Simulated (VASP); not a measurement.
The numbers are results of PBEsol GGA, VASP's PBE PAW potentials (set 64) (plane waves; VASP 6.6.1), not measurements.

A VASP calculation is set up with these files.

### INCAR
```
SYSTEM = Tb
PREC = Accurate; ENCUT = 300; LREAL = .False.
LASPH = .True.
EDIFF = 1E-6; NELM = 100; ALGO = Normal
LMAXMIX = 6
ISMEAR = 0; SIGMA = 0.1
GGA = PS
ISPIN = 2
ISIF = 2
LWAVE = .False.; LCHARG = .False.; LORBIT = 11
```

**KPOINTS**
```
kpoints
0
G
10 10 6
0 0 0
```

POSCAR:
```
Tb
1.0
  3.6842320000   0.0000000000   0.0000000000
 -1.8421160000   3.1906380000   0.0000000000
  0.0000000000   0.0000000000   5.6193550000
Tb
2
direct
  0.3333330000   0.6666670000   0.2500000000
  0.6666670000   0.3333330000   0.7500000000
```

POTCAR, in this order: Tb (PBE.64 set). Program: vasp_std. The INCAR's line for the spin-polarised start is left out here.

At this cut-off the stress carries a Pulay error, which pulls relaxed volumes low. The run has a ferromagnetic start, with the 4f electrons in the valence and neither a Hubbard U nor spin–orbit coupling.

Estimate the energy per atom (σ→0), cell moment, pressure, band gap (on the k-mesh).

| Quantity | Result |
|---|---|
| energy per atom (σ→0) | -9.735 eV/atom |
| cell moment | 11.90 μB |
| band gap (on the k-mesh) | none (metal, semimetal or under 0.01 eV) |
| pressure | -3.05 GPa |

File OSZICAR:
```
...
DAV:  50    -0.195054241472E+02   -0.23388E-03   -0.28603E-05  9649   0.714E-02    0.900E-01
DAV:  51    -0.195057345935E+02   -0.31045E-03   -0.63805E-05  9965   0.100E-01    0.781E-01
DAV:  52    -0.195067484742E+02   -0.10139E-02   -0.12902E-03  9587   0.516E-01    0.238E-01
DAV:  53    -0.195071460560E+02   -0.39758E-03   -0.27829E-04 10542   0.130E-01    0.161E-01
DAV:  54    -0.195072427226E+02   -0.96667E-04   -0.37358E-05  9643   0.472E-02    0.153E-01
DAV:  55    -0.195072467404E+02   -0.40177E-05   -0.46338E-06  6871   0.316E-02    0.153E-01
DAV:  56    -0.195072472036E+02   -0.46318E-06   -0.10584E-06  3582   0.159E-02
   1 F= -.19507247E+02 E0= -.19470404E+02  d E =-.736856E-01  mag=    11.9034
```

The structure comes from a computed database's Tb entry; how it stands against other phases isn't given here. The cell was not relaxed at this level. Without a U, the functional puts partly filled 4f bands at the Fermi level, whereas the 4f shell of real Tb is localised, so these results don't describe the real metal's 4f states. The moment is of spin only. The run is one of a series of settings (SIGMA = 0.1 against the base run), some of them coarse on purpose.
